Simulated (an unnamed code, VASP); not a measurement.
# Cross-check of Te2W (WTe2) between VASP and the unnamed code, part 2 of 2

Wanted: the spread between two codes on one cell, functional and k mesh. The cell is generated by rule, not measured, and may not be a known phase. Of the first pair: The structure shown is the start of the unnamed-code relaxation below; VASP solves that cell, so the two are compared at the walk's first step.

VASP 6.6.1 and the unnamed code.

So far. Step 4 (Side by side): The forces differ by 32 meV/Å r.m.s., which is 75.1 % of the r.m.s. force of 0.043 eV/Å (both taken over all components).

## 5. The unnamed code: relaxation, PBE with D3(BJ)

This run makes the geometry at which the two programs are then compared. The cell compared in this pair holds 221.26 Å³, against 225.34 Å³ for the pair before.

The structure compared here is the end of the unnamed-code relaxation.

This is the run of step 2 again, met here at its other cell.

## 6. VASP: single point, PBE with D3(BJ), cell relaxed in part, pair 2

The same cell, functional and mesh now go to VASP, with its own data sets.

Contents of INCAR:

```
SYSTEM = Te2W
PREC = Accurate
ENCUT = 600
EDIFF = 1E-06
NELM = 120
ISMEAR = 0
SIGMA = 0.01
LREAL = .FALSE.
ALGO = Normal
GGA = PE
IVDW = 12
NBANDS = 36
LASPH = .TRUE.
LORBIT = 11
LWAVE = .FALSE.
LCHARG = .FALSE.
ISIF = 2
GGA_COMPAT = .FALSE.
EFERMI = MIDGAP
KPAR = 2
```

Contents of POSCAR:

```
Te2W
1.0
    3.5200000000      0.0000000000      0.0000000000
   -1.7600000000      3.0484094213      0.0000000000
    0.0000000000      0.0000000000     20.6197836167
Te W
6 3
Direct
    0.3333333333      0.6666666667      0.9981460612
    0.3333333333      0.6666666667      0.1742963489
    0.0000000000      0.0000000000      0.3314793945
    0.0000000000      0.0000000000      0.5076296822
    0.6666666667      0.3333333333      0.6648127278
    0.6666666667      0.3333333333      0.8409630156
    0.0000000000      0.0000000000      0.0861290185
    0.6666666667      0.3333333333      0.4194623518
    0.3333333333      0.6666666667      0.7527956852
```

Contents of KPOINTS:

```
Automatic mesh
0
Gamma
8 8 2
0 0 0
```

Potentials, in the order of the species: Te and W (PBE family, release 64).

On the command line:

```
> mpirun -np 2 vasp_std
```

Output:

```text
[... set-up lines as in an earlier step ...]
 entering main loop
       N       E                     dE             d eps       ncg     rms          rms(c)
DAV:   1     0.270985110966E+03    0.27099E+03   -0.23087E+04  1440   0.142E+03
DAV:   2    -0.339688480655E+02   -0.30495E+03   -0.29232E+03  1868   0.247E+02
DAV:   3    -0.593794607867E+02   -0.25411E+02   -0.25001E+02  1752   0.708E+01
DAV:   4    -0.603250861417E+02   -0.94563E+00   -0.93786E+00  2120   0.142E+01
[...]
DAV:  14    -0.582350654031E+02   -0.41564E-05   -0.76750E-06  1892   0.142E-02    0.288E-02
DAV:  15    -0.582350688224E+02   -0.34193E-05   -0.23740E-05  1640   0.202E-02    0.178E-02
DAV:  16    -0.582350696497E+02   -0.82728E-06   -0.15117E-06  1164   0.500E-03
   1 F= -.63110567E+02 E0= -.63110567E+02  d E =0.000000E+00
```

Parts of OUTCAR (step 6):

```text
 Edisp (eV)   -4.87550

  Total      -1.35095    -1.35095    -0.84987     0.00000     0.00000     0.00000
  in kB      -9.78252    -9.78252    -6.15409     0.00000     0.00000     0.00000
  external pressure =       -8.57 kB  Pullay stress =        0.00 kB

 POSITION                                       TOTAL-FORCE (eV/Angst)
 -----------------------------------------------------------------------------------
     -0.00000      2.03227     20.58156        -0.000000     -0.000000      0.075260
     -0.00000      2.03227      3.59395        -0.000000     -0.000000     -0.068238
      0.00000      0.00000      6.83503         0.000000     -0.000000      0.075260
      0.00000      0.00000     10.46721         0.000000     -0.000000     -0.068238
      1.76000      1.01614     13.70829        -0.000000     -0.000000      0.075260
      1.76000      1.01614     17.34048        -0.000000     -0.000000     -0.068238
      0.00000      0.00000      1.77596         0.000000      0.000000     -0.007022
      1.76000      1.01614      8.64922         0.000000      0.000000     -0.007022
     -0.00000      2.03227     15.52248         0.000000      0.000000     -0.007022
 -----------------------------------------------------------------------------------
    total drift:                                0.000000     -0.000000      0.000368

  FREE ENERGIE OF THE ION-ELECTRON SYSTEM (eV)
  ---------------------------------------------------
  free  energy   TOTEN  =       -63.1105671871 eV

  energy  without entropy=      -63.1105671871  energy(sigma->0) =      -63.11056719

[... 1 part as in an earlier step ...]

[... 2 further parts left out ...]
[key lines of the parts left out:]
E-fermi :   7.9736
```

The run ends at a pressure of -0.86 GPa, with forces up to 0.075 eV/Å.

## 7. Comparison

What differs besides the data sets and the points named for the pairs above, as far as they apply: the data sets hold 138 valence electrons in the unnamed code (on its default PAW (the set named soft_2) files) and 54 in VASP; the cutoff is 420 eV in the unnamed code and 600 eV in VASP; the unnamed code's pressure holds a Pulay correction, VASP's none. Total energies have different zeros and are not compared.

The two programs side by side:

| quantity | unnamed code | VASP | difference |
| --- | --- | --- | --- |
| pressure (GPa) | -0.34 | -0.86 | +0.52 |
| gap on the k mesh (eV) | 0.893 | 0.893 | 0.000 |

Forces (eV/Å; atoms numbered as in POSCAR):

| atom | unnamed code x, y, z | VASP x, y, z |
| --- | --- | --- |
| Te1 | 0.000, 0.000, 0.007 | 0.000, 0.000, 0.075 |
| Te2 | 0.000, 0.000, -0.001 | 0.000, 0.000, -0.068 |
| Te3 | 0.000, 0.000, 0.007 | 0.000, 0.000, 0.075 |
| Te4 | 0.000, 0.000, -0.001 | 0.000, 0.000, -0.068 |
| Te5 | 0.000, 0.000, 0.007 | 0.000, 0.000, 0.075 |
| Te6 | 0.000, 0.000, -0.001 | 0.000, 0.000, -0.068 |
| W7 | 0.000, 0.000, -0.006 | 0.000, 0.000, -0.007 |
| W8 | 0.000, 0.000, -0.006 | 0.000, 0.000, -0.007 |
| W9 | 0.000, 0.000, -0.006 | 0.000, 0.000, -0.007 |

The forces differ by 32 meV/Å r.m.s., where the r.m.s. force is 0.003 eV/Å in the unnamed code and 0.034 eV/Å in VASP: the atoms lie near their places of rest in the unnamed code, so a percentage would say little (all taken over all components). A gap on the mesh is an upper bound, since the band edges may lie between its points; neither run holds spin-orbit coupling, which can move the band edges of a compound of W.

## 8. Outcome

| Item | Value |
| --- | --- |
| r.m.s. force difference (single point, PBE with D3(BJ), start cell, pair 1) | 32 meV/Å |
| r.m.s. force difference (single point, PBE with D3(BJ), cell relaxed in part, pair 2) | 32 meV/Å |
| difference in pressure (single point, PBE with D3(BJ), cell relaxed in part, pair 2) | 0.52 GPa |

In words: The r.m.s. force difference is 32 meV/Å (single point, PBE with D3(BJ), start cell, pair 1), beyond the 12 meV/Å picked in this series as the mark of a large difference. The data sets hold unlike numbers of valence electrons (138 in the unnamed code and 54 in VASP), so part of the differences may come from the potentials. What causes the difference of the single point, PBE with D3(BJ), start cell, pair 1 pair stays open here. What causes the difference of the single point, PBE with D3(BJ), cell relaxed in part, pair 2 pair stays open here. Such differences can come from data sets, numerical settings and the points named under the comparisons, not from the functional's error against experiment.

[Lines on the potential files, build, host, timing and source positions are cut from VASP's logs without a mark.]

[Logs are printed without paths, hosts, clocks, repeated set-up lines and the standing remarks that a program may print on its own settings, such as how far it seeks lower states.]

[Hosts, paths, dates, database ids (printed as entryN), source tags and the programs' standing remarks are cut or masked in the printed files.]

[VASP runs that did not converge can be left out without a line of their own.]
